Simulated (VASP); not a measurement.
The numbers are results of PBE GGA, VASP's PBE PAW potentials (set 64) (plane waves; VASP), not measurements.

The input files of a VASP run:

File KPOINTS:
```
Automatic mesh
0
Gamma
1 1 1
0 0 0
```

### INCAR
```
SYSTEM = Zn36O35
PREC = Normal
ENCUT = 400
EDIFF = 1E-5
NELM = 100
ALGO = Fast
LREAL = Auto
LASPH = .TRUE.
ISMEAR = 0
SIGMA = 0.05
GGA = PE
LMAXMIX = 4
LWAVE = .TRUE.
LCHARG = .FALSE.
NELMIN = 4
ISYM = 0
ISPIN = 2
NUPDOWN = 2
MAGMOM = 71*0.0282
LORBIT = 10
IBRION = 2
ISIF = 2
NSW = 60
EDIFFG = -0.03
```

**POSCAR**
```
Zn36O35
1.0
  4.9323206973  -8.5430314063   0.0000000000
  4.9323206973   8.5430314063   0.0000000000
  0.0000000000   0.0000000000  10.5847754337
Zn O
36 35
Cartesian
  1.6441052550  -0.9492247626   2.6461938584
  1.6441052550   0.9492247626   0.0000000000
  1.6441052550  -0.9492247626   7.9385815753
  1.6441052550   0.9492247626   5.2923877169
  3.2882105100   1.8984495252   2.6461938584
  3.2882154423   3.7969075934   0.0000000000
  3.2882105100   1.8984495252   7.9385815753
  3.2882154423   3.7969075934   5.2923877169
  4.9323206973   4.7461323560   2.6461938584
  4.9323206973   6.6445818811   0.0000000000
  4.9323206973   4.7461323560   7.9385815753
  4.9323206973   6.6445818811   5.2923877169
  3.2882154423  -3.7969075934   2.6461938584
  3.2882105100  -1.8984495252   0.0000000000
  3.2882154423  -3.7969075934   7.9385815753
  3.2666020130  -1.8978942281   5.2594055566
  4.8984060602  -0.9917092578   2.6076864454
  4.9323206973   0.9492333056   0.0000000000
  4.9323206973  -0.9492333056   7.9385815753
  4.8823464240   0.9446713268   5.3289263616
  6.5764308846   1.8984495252   2.6461938584
  6.5764259523   3.7969075934   0.0000000000
  6.5764308846   1.8984495252   7.9385815753
  6.5764259523   3.7969075934   5.2923877169
  4.9323206973  -6.6445818811   2.6461938584
  4.9323206973  -4.7461323560   0.0000000000
  4.9323206973  -6.6445818811   7.9385815753
  4.9323206973  -4.7461323560   5.2923877169
  6.5764259523  -3.7969075934   2.6461938584
  6.5764308846  -1.8984495252   0.0000000000
  6.5764259523  -3.7969075934   7.9385815753
  6.5590543188  -1.8993294574   5.3326627874
  8.2205361396  -0.9492247626   2.6461938584
  8.2205361396   0.9492247626   0.0000000000
  8.2205361396  -0.9492247626   7.9385815753
  8.2205361396   0.9492247626   5.2923877169
  1.6441052550  -0.9492247626   4.6678859663
  1.6441052550   0.9492247626   2.0216921078
  1.6441052550  -0.9492247626   9.9602736831
  1.6441052550   0.9492247626   7.3140798247
  3.2882105100   1.8984495252   4.6678859663
  3.2882154423   3.7969075934   2.0216921078
  3.2882105100   1.8984495252   9.9602736831
  3.2882154423   3.7969075934   7.3140798247
  4.9323206973   4.7461323560   4.6678859663
  4.9323206973   6.6445818811   2.0216921078
  4.9323206973   4.7461323560   9.9602736831
  4.9323206973   6.6445818811   7.3140798247
  3.2882154423  -3.7969075934   4.6678859663
  3.2882105100  -1.8984495252   2.0216921078
  3.2882154423  -3.7969075934   9.9602736831
  3.2882105100  -1.8984495252   7.3140798247
  4.9323206973   0.9492333056   2.0216921078
  4.9323206973  -0.9492333056   9.9602736831
  4.9323206973   0.9492333056   7.3140798247
  6.5764308846   1.8984495252   4.6678859663
  6.5764259523   3.7969075934   2.0216921078
  6.5764308846   1.8984495252   9.9602736831
  6.5764259523   3.7969075934   7.3140798247
  4.9323206973  -6.6445818811   4.6678859663
  4.9323206973  -4.7461323560   2.0216921078
  4.9323206973  -6.6445818811   9.9602736831
  4.9323206973  -4.7461323560   7.3140798247
  6.5764259523  -3.7969075934   4.6678859663
  6.5764308846  -1.8984495252   2.0216921078
  6.5764259523  -3.7969075934   9.9602736831
  6.5764308846  -1.8984495252   7.3140798247
  8.2205361396  -0.9492247626   4.6678859663
  8.2205361396   0.9492247626   2.0216921078
  8.2205361396  -0.9492247626   9.9602736831
  8.2205361396   0.9492247626   7.3140798247
```

POTCAR, in this order: Zn O (PBE.64 set). Program: vasp_gam.

The run wrote:

File OSZICAR:
```
...
   1 F= -.31069552E+03 E0= -.31067776E+03  d E =-.310696E+03  mag=     2.0000
       N       E                     dE             d eps       ncg     rms          rms(c)
DAV:   1    -0.310706603746E+03   -0.11081E-01   -0.48786E+01  1712   0.132E+01    0.150E+00
RMM:   2    -0.310823519579E+03   -0.11692E+00   -0.12459E+00  1544   0.228E+00    0.107E+00
RMM:   3    -0.310830860713E+03   -0.73411E-02   -0.14712E-01  1545   0.806E-01    0.518E-01
RMM:   4    -0.310830457687E+03    0.40303E-03   -0.19461E-02  1622   0.309E-01    0.381E-01
RMM:   5    -0.310830021660E+03    0.43603E-03   -0.44933E-03  1544   0.143E-01    0.134E-01
RMM:   6    -0.310830155933E+03   -0.13427E-03   -0.16305E-03  1556   0.688E-02    0.711E-02
RMM:   7    -0.310830145876E+03    0.10057E-04   -0.36466E-04  1572   0.308E-02    0.349E-02
RMM:   8    -0.310830142514E+03    0.33614E-05   -0.64452E-05  1217   0.141E-02
   2 F= -.31083014E+03 E0= -.31082067E+03  d E =-.134621E+00  mag=     2.0000
       N       E                     dE             d eps       ncg     rms          rms(c)
DAV:   1    -0.310819536498E+03    0.10609E-01   -0.11970E+01  1704   0.654E+00    0.715E-01
RMM:   2    -0.310847636011E+03   -0.28100E-01   -0.30387E-01  1544   0.112E+00    0.541E-01
RMM:   3    -0.310848989683E+03   -0.13537E-02   -0.33682E-02  1544   0.391E-01    0.270E-01
RMM:   4    -0.310848792778E+03    0.19690E-03   -0.42195E-03  1609   0.142E-01    0.193E-01
RMM:   5    -0.310848673936E+03    0.11884E-03   -0.10692E-03  1544   0.667E-02    0.610E-02
RMM:   6    -0.310848701022E+03   -0.27086E-04   -0.28878E-04  1532   0.315E-02    0.365E-02
RMM:   7    -0.310848693628E+03    0.73944E-05   -0.73312E-05  1210   0.152E-02
   3 F= -.31084869E+03 E0= -.31084445E+03  d E =-.153172E+00  mag=     2.0000
       N       E                     dE             d eps       ncg     rms          rms(c)
DAV:   1    -0.310846274360E+03    0.24267E-02   -0.11115E+01  1608   0.620E+00    0.666E-01
RMM:   2    -0.310870486607E+03   -0.24212E-01   -0.26020E-01  1544   0.105E+00    0.569E-01
RMM:   3    -0.310871877534E+03   -0.13909E-02   -0.30869E-02  1544   0.380E-01    0.288E-01
RMM:   4    -0.310871693678E+03    0.18386E-03   -0.36996E-03  1588   0.146E-01    0.254E-01
RMM:   5    -0.310871517926E+03    0.17575E-03   -0.11324E-03  1544   0.737E-02    0.991E-02
RMM:   6    -0.310871542327E+03   -0.24401E-04   -0.31803E-04  1517   0.301E-02    0.615E-02
RMM:   7    -0.310871527203E+03    0.15124E-04   -0.52381E-05  1158   0.142E-02    0.317E-02
RMM:   8    -0.310871526152E+03    0.10511E-05   -0.37029E-05  1109   0.974E-03
   4 F= -.31087153E+03 E0= -.31087087E+03  d E =-.228325E-01  mag=     2.0000
       N       E                     dE             d eps       ncg     rms          rms(c)
DAV:   1    -0.310871003925E+03    0.52328E-03   -0.10086E+00  1712   0.187E+00    0.199E-01
RMM:   2    -0.310873125522E+03   -0.21216E-02   -0.23266E-02  1544   0.314E-01    0.173E-01
RMM:   3    -0.310873232873E+03   -0.10735E-03   -0.27607E-03  1544   0.113E-01    0.881E-02
RMM:   4    -0.310873207152E+03    0.25722E-04   -0.32394E-04  1542   0.429E-02    0.770E-02
RMM:   5    -0.310873188257E+03    0.18895E-04   -0.11178E-04  1411   0.226E-02    0.293E-02
RMM:   6    -0.310873190377E+03   -0.21206E-05   -0.30897E-05  1076   0.934E-03
   5 F= -.31087319E+03 E0= -.31087288E+03  d E =-.244967E-01  mag=     2.0000
       N       E                     dE             d eps       ncg     rms          rms(c)
DAV:   1    -0.310878005408E+03   -0.48172E-02   -0.48494E+00  1616   0.400E+00    0.307E-01
RMM:   2    -0.310884304571E+03   -0.62992E-02   -0.69237E-02  1544   0.544E-01    0.190E-01
RMM:   3    -0.310884614929E+03   -0.31036E-03   -0.85556E-03  1544   0.200E-01    0.109E-01
RMM:   4    -0.310884563352E+03    0.51578E-04   -0.11084E-03  1557   0.801E-02    0.820E-02
RMM:   5    -0.310884505970E+03    0.57382E-04   -0.29661E-04  1511   0.382E-02    0.283E-02
RMM:   6    -0.310884507775E+03   -0.18057E-05   -0.97454E-05  1365   0.170E-02
   6 F= -.31088451E+03 E0= -.31088432E+03  d E =-.113174E-01  mag=     2.0000
       N       E                     dE             d eps       ncg     rms          rms(c)
DAV:   1    -0.310873480098E+03    0.11026E-01   -0.11594E+01  1576   0.618E+00    0.481E-01
RMM:   2    -0.310888707959E+03   -0.15228E-01   -0.16737E-01  1544   0.843E-01    0.293E-01
RMM:   3    -0.310889470530E+03   -0.76257E-03   -0.20693E-02  1544   0.312E-01    0.170E-01
RMM:   4    -0.310889353446E+03    0.11708E-03   -0.26741E-03  1562   0.125E-01    0.126E-01
RMM:   5    -0.310889217004E+03    0.13644E-03   -0.71283E-04  1540   0.592E-02    0.435E-02
RMM:   6    -0.310889221011E+03   -0.40073E-05   -0.23230E-04  1495   0.263E-02    0.227E-02
RMM:   7    -0.310889217788E+03    0.32237E-05   -0.33972E-05  1065   0.104E-02
   7 F= -.31088922E+03 E0= -.31088913E+03  d E =-.160274E-01  mag=     2.0000
       N       E                     dE             d eps       ncg     rms          rms(c)
DAV:   1    -0.310891827215E+03   -0.26062E-02   -0.46170E+00  1664   0.375E+00    0.235E-01
RMM:   2    -0.310895325687E+03   -0.34985E-02   -0.38113E-02  1544   0.433E-01    0.180E-01
RMM:   3    -0.310895528486E+03   -0.20280E-03   -0.49477E-03  1544   0.156E-01    0.980E-02
RMM:   4    -0.310895495026E+03    0.33461E-04   -0.66514E-04  1543   0.626E-02    0.727E-02
RMM:   5    -0.310895469034E+03    0.25992E-04   -0.19339E-04  1486   0.301E-02    0.199E-02
RMM:   6    -0.310895472169E+03   -0.31344E-05   -0.42353E-05  1167   0.117E-02
   8 F= -.31089547E+03 E0= -.31089545E+03  d E =-.625438E-02  mag=     2.0000
       N       E                     dE             d eps       ncg     rms          rms(c)
DAV:   1    -0.310893316926E+03    0.21521E-02   -0.50734E+00  1616   0.393E+00    0.250E-01
RMM:   2    -0.310897157574E+03   -0.38406E-02   -0.41765E-02  1544   0.452E-01    0.188E-01
RMM:   3    -0.310897383720E+03   -0.22615E-03   -0.54247E-03  1544   0.164E-01    0.101E-01
RMM:   4    -0.310897352299E+03    0.31420E-04   -0.73679E-04  1548   0.662E-02    0.747E-02
RMM:   5    -0.310897325593E+03    0.26706E-04   -0.20426E-04  1495   0.312E-02    0.212E-02
RMM:   6    -0.310897328821E+03   -0.32273E-05   -0.46451E-05  1194   0.122E-02
   9 F= -.31089733E+03 E0= -.31089732E+03  d E =-.811103E-02  mag=     2.0000
       N       E                     dE             d eps       ncg     rms          rms(c)
DAV:   1    -0.310898810667E+03   -0.14851E-02   -0.94113E-01  1664   0.182E+00    0.146E-01
RMM:   2    -0.310899758218E+03   -0.94755E-03   -0.11200E-02  1544   0.233E-01    0.113E-01
RMM:   3    -0.310899785127E+03   -0.26909E-04   -0.12514E-03  1544   0.771E-02    0.620E-02
RMM:   4    -0.310899756272E+03    0.28855E-04   -0.17222E-04  1544   0.305E-02    0.344E-02
RMM:   5    -0.310899747328E+03    0.89438E-05   -0.59367E-05  1342   0.172E-02
  10 F= -.31089975E+03 E0= -.31089974E+03  d E =-.241851E-02  mag=     2.0000
       N       E                     dE             d eps       ncg     rms          rms(c)
DAV:   1    -0.310899803936E+03   -0.47664E-04   -0.18438E-01  1696   0.804E-01    0.656E-02
RMM:   2    -0.310899998994E+03   -0.19506E-03   -0.22948E-03  1544   0.105E-01    0.514E-02
RMM:   3    -0.310900006299E+03   -0.73049E-05   -0.25520E-04  1542   0.351E-02    0.289E-02
RMM:   4    -0.310900001048E+03    0.52510E-05   -0.36666E-05  1106   0.144E-02
  11 F= -.31090000E+03 E0= -.31090000E+03  d E =-.267223E-02  mag=     2.0000
       N       E                     dE             d eps       ncg     rms          rms(c)
DAV:   1    -0.310899943136E+03    0.63164E-04   -0.27241E-01  1616   0.998E-01    0.103E-01
RMM:   2    -0.310900568291E+03   -0.62516E-03   -0.67872E-03  1544   0.173E-01    0.708E-02
RMM:   3    -0.310900605783E+03   -0.37492E-04   -0.85518E-04  1544   0.638E-02    0.369E-02
RMM:   4    -0.310900601435E+03    0.43484E-05   -0.92665E-05  1461   0.240E-02
  12 F= -.31090060E+03 E0= -.31090060E+03  d E =-.600387E-03  mag=     2.0000
```

OUTCAR:
```
------------------------ aborting loop because EDIFF is reached ----------------------------------------
  FORCE on cell =-STRESS in cart. coord.  units (eV):
  Direction    XX          YY          ZZ          XY          YZ          ZX
  --------------------------------------------------------------------------------------
  Total      -18.2135809    -17.6864844    -20.6949639      0.0026423      0.0169915      0.0046316
  in kB      -32.7137979    -31.7670688    -37.1706626      0.0047460      0.0305187      0.0083189
  external PRESSURE =     -33.8838431 kB  Pullay stress =       0.0000000 kB
  volume of cell :      892.02
      direct lattice vectors                 reciprocal lattice vectors
     4.932320697 -8.543031406  0.000000000     0.101372159 -0.058527234  0.000000000
     4.932320697  8.543031406  0.000000000     0.101372159  0.058527234  0.000000000
     0.000000000  0.000000000 10.584775434     0.000000000  0.000000000  0.094475316
  FREE ENERGIE OF THE ION-ELECTRON SYSTEM (eV)
  ---------------------------------------------------
  free  energy   TOTEN  =      -310.9006014349 eV

  energy  without entropy=     -310.9005950364  energy(sigma->0) =     -310.90059824

 total charge

# of ion       s       p       d       tot
------------------------------------------
    1        0.447   0.456   9.892  10.795
    2        0.448   0.452   9.890  10.789
    3        0.446   0.449   9.889  10.784
    4        0.446   0.453   9.891  10.790
    5        0.447   0.456   9.892  10.795
    6        0.448   0.452   9.890  10.789
    7        0.446   0.449   9.889  10.784
    8        0.446   0.450   9.886  10.782
    9        0.449   0.454   9.892  10.795
   10        0.447   0.451   9.890  10.789
   11        0.447   0.450   9.889  10.787
   12        0.446   0.449   9.886  10.782
   13        0.448   0.456   9.892  10.796
   14        0.448   0.451   9.888  10.787
   15        0.446   0.449   9.889  10.784
   16        0.478   0.426   9.853  10.756
   17        0.476   0.435   9.858  10.769
   18        0.448   0.451   9.889  10.787
   19        0.445   0.451   9.891  10.787
   20        0.478   0.426   9.854  10.758
   21        0.448   0.456   9.892  10.796
   22        0.448   0.452   9.890  10.789
   23        0.446   0.450   9.889  10.785
   24        0.446   0.450   9.887  10.783
   25        0.448   0.455   9.891  10.794
   26        0.448   0.452   9.890  10.789
   27        0.447   0.451   9.890  10.788
   28        0.446   0.453   9.891  10.790
   29        0.447   0.456   9.892  10.795
   30        0.448   0.451   9.889  10.787
   31        0.446   0.449   9.889  10.784
   32        0.478   0.426   9.853  10.757
   33        0.447   0.456   9.892  10.796
   34        0.448   0.452   9.890  10.790
   35        0.446   0.449   9.889  10.784
   36        0.446   0.453   9.891  10.790
   37        1.578   3.449   0.000   5.027
   38        1.576   3.459   0.000   5.035
   39        1.576   3.456   0.000   5.032
   40        1.576   3.457   0.000   5.033
   41        1.578   3.450   0.000   5.027
   42        1.576   3.458   0.000   5.034
   43        1.576   3.456   0.000   5.032
   44        1.576   3.455   0.000   5.031
   45        1.576   3.455   0.000   5.031
   46        1.576   3.458   0.000   5.034
   47        1.576   3.456   0.000   5.033
   48        1.576   3.455   0.000   5.031
   49        1.578   3.450   0.000   5.027
   50        1.577   3.453   0.000   5.030
   51        1.576   3.456   0.000   5.032
   52        1.576   3.452   0.000   5.028
   53        1.577   3.453   0.000   5.030
   54        1.577   3.454   0.000   5.031
   55        1.576   3.452   0.000   5.028
   56        1.578   3.450   0.000   5.027
   57        1.576   3.458   0.000   5.034
   58        1.576   3.456   0.000   5.032
   59        1.576   3.455   0.000   5.031
   60        1.575   3.457   0.000   5.033
   61        1.576   3.460   0.000   5.035
   62        1.576   3.457   0.000   5.033
   63        1.576   3.457   0.000   5.033
   64        1.578   3.450   0.000   5.027
   65        1.577   3.453   0.000   5.030
   66        1.576   3.456   0.000   5.032
   67        1.576   3.451   0.000   5.028
   68        1.578   3.449   0.000   5.027
   69        1.576   3.460   0.000   5.035
   70        1.576   3.456   0.000   5.032
   71        1.576   3.457   0.000   5.033
--------------------------------------------------
tot         71.383 137.093 355.895 564.371

 magnetization (x)

# of ion       s       p       d       tot
------------------------------------------
    1        0.009   0.000  -0.000   0.009
    2        0.011   0.000  -0.001   0.011
    3        0.010   0.001  -0.000   0.010
    4        0.008   0.000  -0.000   0.008
    5        0.009   0.000  -0.000   0.009
    6        0.011   0.000  -0.001   0.011
    7        0.010   0.001  -0.000   0.010
    8        0.010   0.003  -0.000   0.012
    9        0.012   0.001  -0.001   0.012
   10        0.011   0.000  -0.001   0.011
...
```
(Selected blocks of OUTCAR.)

### CONTCAR
```
Zn36O35
   1.00000000000000
     4.9323206972999998   -8.5430314063000008    0.0000000000000000
     4.9323206972999998    8.5430314063000008    0.0000000000000000
     0.0000000000000000    0.0000000000000000   10.5847754337000008
  Zn              O
    36    35
Direct
     0.2200772617196198    0.1099486315415915    0.2493147519031882
     0.1107537069301570    0.2219790723370896    0.0003018523609520
     0.2213273865461997    0.1107305119050879    0.7512854856532846
     0.1092090948642150    0.2210676242071998    0.5019032157328459
     0.2202967125190303    0.4431385858515005    0.2495344839294527
     0.1112815204450948    0.5559136052618183    0.0005557628990881
     0.2210576441608729    0.4437503486683793    0.7517859597808068
     0.1111290116781356    0.5558377543877137    0.5011434342228485
     0.2222110899961744    0.7777201441952327    0.2504513178100127
     0.1111773850682454    0.8886868126309291    0.0003390315026199
     0.2221939872752613    0.7777377214602159    0.7510205773413314
     0.1110732531534755    0.8884917335236783    0.5010468781102085
     0.5565703398987717    0.1098191335272383    0.2493090304909980
     0.4439564731136930    0.2211674353444900    0.0007247229728013
     0.5560425123909198    0.1107038751998663    0.7513297805850850
     0.4397157735692994    0.2127524122952244    0.5022450842645468
     0.5553740480532564    0.4438928332667487    0.2416847219288992
     0.4441643403752827    0.5558006917623426    0.0008966501057164
     0.5553190494326419    0.4441524092980557    0.7526984275067118
     0.4391536448300485    0.5599000793951233    0.5029461607227790
     0.5565214423995691    0.7791554778861701    0.2496796715188113
     0.4441539007223640    0.8886325074831936    0.0003802039613970
     0.5560829015058598    0.7786008700939459    0.7516587899731847
     0.4438010589845275    0.8884165523880976    0.5011230903727122
     0.8887764819940762    0.1109530035277680    0.2497378763383118
     0.7778639147236102    0.2220064050001737    0.0003805346168181
     0.8887950602677841    0.1109940046745404    0.7512208768423217
     0.7782403794657138    0.2211285835149067    0.5019596433267256
     0.8896889787216448    0.4432258388799217    0.2495377433702301
     0.7784549327774749    0.5558282784673907    0.0007889590617057
     0.8892531818849716    0.4438226281591294    0.7516726417011182
     0.7869560244516465    0.5598151911882940    0.5028376143458498
     0.8893735552619617    0.7792266902408521    0.2495663402856454
     0.7778360923880809    0.8891159262546111    0.0006013546722697
     0.8891427505098707    0.7786322108874305    0.7516462586016586
     0.7781347681268170    0.8898482374620323    0.5020302099103914
     0.2230885799059649    0.1123359121819567    0.4396303434186434
     0.1110760177428503    0.2220960425864974    0.1901350982093147
     0.2230333485789962    0.1114122410270013    0.9402859653006366
     0.1113884025170300    0.2223823941047430    0.6901806468234082
     0.2228958004552214    0.4437374082591203    0.4397696424030273
     0.1111434861724654    0.5554875420695290    0.1906242475632893
     0.2231065583049285    0.4449470241607449    0.9406827952479277
     0.1109053012520504    0.5552480968301583    0.6895891684322186
     0.2220491835689215    0.7776148100406587    0.4401052535443565
     0.1107548570346978    0.8884482370605086    0.1904730976727925
     0.2222331207461452    0.7777671871441310    0.9400624141253336
     0.1108173867276832    0.8888790763723253    0.6895182345799282
     0.5557554580502478    0.1121498336058755    0.4395963284739860
     0.4447927687027615    0.2227663270946372    0.1933309447509033
     0.5550632227004743    0.1113168476148280    0.9403103218153065
     0.4451488680732593    0.2236019210121112    0.6878716447185438
     0.4449408183279764    0.5545986599237984    0.1934709410949161
     0.5554748516989521    0.4441844715927229    0.9420386358810433
     0.4449711882392536    0.5546485764182233    0.6884902247522789
     0.5554923389861284    0.7761485994150999    0.4399085814533606
     0.4443685428723357    0.8883575971685587    0.1904864335335042
     0.5550503596823726    0.7767653613505102    0.9405676372241558
     0.4446759381790911    0.8888859602476027    0.6895529707612904
     0.8884580774838725    0.1105866387492983    0.4395754820886574
     0.7776593390752190    0.2221532884032606    0.1901838682139444
     0.8887970602249399    0.1109625366042874    0.9402653327453224
     0.7775751099450425    0.2223836759118332    0.6902145046258047
     0.8872383866375667    0.4437692320414648    0.4397958526266670
     0.7764823189734797    0.5546530945510293    0.1933716186962278
     0.8885774873587039    0.4448835988239976    0.9405894564776761
     0.7761320814624306    0.5546587020916085    0.6884669476850926
     0.8870567219420596    0.7761517880603129    0.4398184132926958
     0.7775565560338813    0.8885378102126771    0.1903640170992141
     0.8883889994088865    0.7768392694259140    0.9405663582682757
     0.7774518027277464    0.8883744156749855    0.6902704376770170
```

At this cut-off the stress carries a Pulay error, which pulls relaxed volumes low. The supercell is sampled at Γ alone, which is coarse: total energies, pressure and levels can be off, energies of defects by several tenths of an eV.

The cell is a supercell with a defect, built from ZnO (wurtzite): vac_O, a neutral oxygen vacancy. NUPDOWN = 2 holds it in the triplet, an excited state: the ground state of the neutral vacancy is a closed-shell singlet, so the energy and relaxed positions here are not those of the ground state. The cell was held fixed.
